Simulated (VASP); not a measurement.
A 63-atom supercell of CdTe (zinc blende) holds Cd vacancy in charge state -2. It is relaxed twice, with the total moment held at 0 and at 2 μB. Method: PBE GGA, VASP's PBE PAW potentials (set 64) (plane waves; VASP 6.6.1). Numerical set-up: PREC = Normal, LREAL = Auto, ISYM = 0, NELECT = 566.0, EDIFF = 1E-5, 400 eV cut-off, 1×1×1 Γ-centred mesh, Gaussian smearing of 0.050 eV, potentials Cd Te.

The cell is charged, with a uniform compensating background. The supercell is sampled at Γ alone, which is coarse: total energies, pressure and levels can be off, energies of defects by several tenths of an eV.

Q: Which spin state lies lower, and by how much?

A: The state with 0 μB lies lower, by 0.55 eV.

The cell is a supercell with a defect, built from CdTe (zinc blende).
